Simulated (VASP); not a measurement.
**Sr4Te4Se (a cell with a defect): single point with PBE**

Sr4Te4Se (a cell with a defect):

```
Sr Te Se
1.0
    -6.95531    0.10005    0.04396
    -0.04396   -0.09962    6.75289
     3.35562    6.77606    3.25484
Sr Te Se
4 4 1
Cartesian
  -0.0644 0.1377 0.0711
  -3.5816 0.0534 3.4443
  -3.5375 3.4792 6.8260
  0.0728 3.3524 3.3534
  -3.6605 3.4844 3.2227
  -0.1141 3.2967 6.5765
  -0.1921 -0.0142 3.3389
  -3.5050 0.1406 0.1044
  -1.7192 4.9491 8.6051
```

The cell was built by a generator and needn't be a form met in nature.

```yaml
Program: VASP 6.6.1
Task: single point
Functional: PBE
Potentials_or_basis: VASP PAW PBE potentials, release 64 (Sr_sv, Te, Se)
Cutoff: 520 eV
k_mesh: 3 × 3 × 2
Occupations: gaussian, width 0.1 eV
Spin: no spin polarisation
Dipole_correction: no
Further_INCAR_settings: ALGO = Fast; EDIFF = 1e-06; NBANDS = 45
```

* Pressure: 2.3 GPa
* Largest force: 1.298 eV/Å
* Band gap on the k mesh: none (metal or under the smearing width)

Forces on the atoms (eV/Å):
```
Sr   0.012 -0.181 -0.252
Sr   0.060  0.055 -0.269
Sr  -0.535 -0.222 -1.128
Sr   0.010 -0.491  0.079
Te  -0.464 -0.681  1.002
Te   0.689 -0.288 -0.417
Te  -0.361  0.395 -0.308
Te   0.585  0.717  0.293
Se   0.003  0.694  1.000
```

Stress tensor (GPa, compression positive):
```
2.01 0.34 0.57
0.34 1.87 0.25
0.57 0.25 3.06
```

Levels at points of the mesh, in eV from the Fermi level:
| k point | band 33 | band 34 | band 35 | band 36 | band 37 | band 38 |
| --- | --- | --- | --- | --- | --- | --- |
| (0.00, 0.00, 0.00) | -1.15 | -1.00 | -0.19 | -0.02 | 1.19 | 2.00 |
| (0.00, 0.00, 0.50) | -1.43 | -0.65 | 0.02 | 0.08 | 1.04 | 1.26 |

It took 2.9 min on 1 thread of Intel(R) Xeon(R) 6975P-C (Granite Rapids) (shared host), peak memory 0.49 GiB.

Caveat: the k mesh is coarse (spacing up to 0.46 Å⁻¹), so the values aren't converged. The run has no spin-orbit coupling, so splittings on Te are missing.
